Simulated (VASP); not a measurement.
VASP runs on TiOs (space group Pm-3m) share one base input (PBEsol GGA, plane waves, VASP's PBE PAW potentials (set 64)) and change the settings named in each case.

KPOINTS:
```
Automatic mesh
0
Gamma
14 14 14
0 0 0
```

INCAR:
```
SYSTEM=TiOs
PREC=Accurate; ENCUT=300; LREAL=.False.
LASPH=.True.
EDIFF=1E-6; NELM=100; ALGO=Normal
LMAXMIX=6
ISMEAR=0; SIGMA=0.1
GGA=PS
ISIF=2
LWAVE=.False.; LCHARG=.False.
```

**POSCAR**
```
TiOs
1
    3.0846300000     0.0000000000     0.0000000000
    0.0000000000     3.0846300000     0.0000000000
    0.0000000000     0.0000000000     3.0846300000
Ti Os
1 1
Direct
  0.5000000000   0.5000000000   0.5000000000
  0.0000000000   0.0000000000   0.0000000000
```

POTCAR, in this order: Ti_sv Os (PBE.64 set). Program: vasp_std.

| change | E(σ→0) (eV/atom) | pressure (GPa) | −TS (eV) |
|---|---|---|---|
| base run | -10.9956 | -6.37 | -0.0020 |
| GGA removed, POTCAR Ti_sv Os (LDA.64 set) | -11.3002 | ___ | ___ |
| GGA_COMPAT = .FALSE., LNONCOLLINEAR = .TRUE., LSORBIT = .TRUE., MAGMOM = 0.0 0.0 0.0 0.0 0.0 0.0, program vasp_ncl | -11.1540 | ___ | -0.0020 |
| KPOINTS 1×1×1 Γ-centred mesh | -14.8995 | -56.38 | 0.0000 |

Fill in the missing entries.

- GGA_COMPAT = .FALSE., LNONCOLLINEAR = .TRUE., LSORBIT = .TRUE., MAGMOM = 0.0 0.0 0.0 0.0 0.0 0.0, program vasp_ncl, pressure (GPa): -6.44
- GGA removed, POTCAR Ti_sv Os (LDA.64 set), pressure (GPa): -12.04
- GGA removed, POTCAR Ti_sv Os (LDA.64 set), −TS (eV): -0.0022

Energies of different potentials or functionals have different zeros.  Unless said otherwise, spin-orbit coupling is left out, though it shifts the bands of the heavy elements here. At 300 eV the pressure can carry a Pulay error.

Left out are runs that ran out of time, are held back, or changed the cell or the kind of run, fixed moments of cells without a moment, rows past the twelfth, gaps on odd meshes, pressures of charged cells and columns that move by less than the noise.

The structure comes from a computed database's TiOs entry (Pm-3m); how it stands against other phases isn't given here. The cell was not relaxed at this level.
